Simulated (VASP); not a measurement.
Data:

```
BiB
1.0
    3.71146     0.00000     0.00000
   -1.85573     3.21422     0.00000
    0.00000     0.00000     6.07392
B Bi
2 2
Direct
  0.00000   0.00000   0.00000
  0.00000   0.00000   0.50000
  0.33333   0.66667   0.25000
  0.66667   0.33333   0.75000
```

Level of theory: PBEsol GGA, VASP's PBE PAW potentials (set 64) (plane waves; VASP 6.6.1). Settings: 620 eV cut-off, 10×10×5 Γ-centred mesh, first-order Methfessel-Paxton smearing of 0.10 eV, potentials B Bi_d.

Energy and stress use the plane-wave basis of the starting cell.

Q: The ions, cell shape and volume at an external pressure of 5.0 GPa are relaxed. Predict the relaxed structure.

A: 
```
BiB
1.0
    3.59918     0.00000     0.00000
   -1.79959     3.11698     0.00000
    0.00000     0.00000     6.10042
B Bi
2 2
Direct
  0.00000   0.00000   0.00000
  0.00000   0.00000   0.50000
  0.33333   0.66667   0.25000
  0.66667   0.33333   0.75000
```
Space group P6_3/mmc (194), at a tolerance of 0.03 Å.

Q: How do energy and volume change from the first to the last step?

A: The energy (σ→0) changes by +16.1 meV/atom and the volume by -5.5 %, in 7 ionic steps.

| step | E(σ→0) (eV) | max force (eV/Å) | pressure (GPa) | volume (Å³) |
|---|---|---|---|---|
| 1 | -17.7516 | 0.000 | 0.04 | 72.46 |
| 2 | -17.6070 | 0.000 | 8.56 | 66.74 |
| 3 | -17.6977 | 0.000 | 4.98 | 68.89 |
| 4 | -17.6955 | 0.000 | 5.09 | 68.82 |
| 5 | -17.6953 | 0.000 | 5.08 | 68.78 |
| 6 | -17.6942 | 0.000 | 4.94 | 68.67 |
| 7 | -17.6871 | 0.000 | 4.96 | 68.44 |

The structure was generated: BBi was put into the NiAs type type (P6_3/mmc), which need not be its known phase. This run relaxes it under an external pressure of 5 GPa. Symmetry was kept, so distortions that lower it aren't found.
